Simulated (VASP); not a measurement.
Consider the following.

```
CELL_PARAMETERS angstrom
     -1.39242     1.98041     4.17894
      1.39242    -1.98041     4.17894
      1.39242     1.98041    -4.17894
ATOMIC_POSITIONS crystal
  Mo 0.00000 0.00000 0.00000
  Pt 0.66310 0.66310 0.00000
  Pt 0.33690 0.33690 0.00000
```

Level of theory: PBE GGA, VASP's PBE PAW potentials (set 64) (plane waves; VASP 6.6.1). Numerical set-up: 400 eV cut-off, Gaussian smearing of 0.050 eV, potentials Mo_sv Pt.

Unless said otherwise, spin-orbit coupling is left out, though it shifts the bands of the heavy elements here.

Question: Predict the band gap (along the path) with the smallest direct gap where there is one.

Answer: 
* **band gap (along the path)**: none (metal, semimetal or under 0.01 eV)

Total energies compare only between runs with the same potentials, cut-off and functional.

The compound is MoPt2 in the sg71 structure. It was relaxed first.
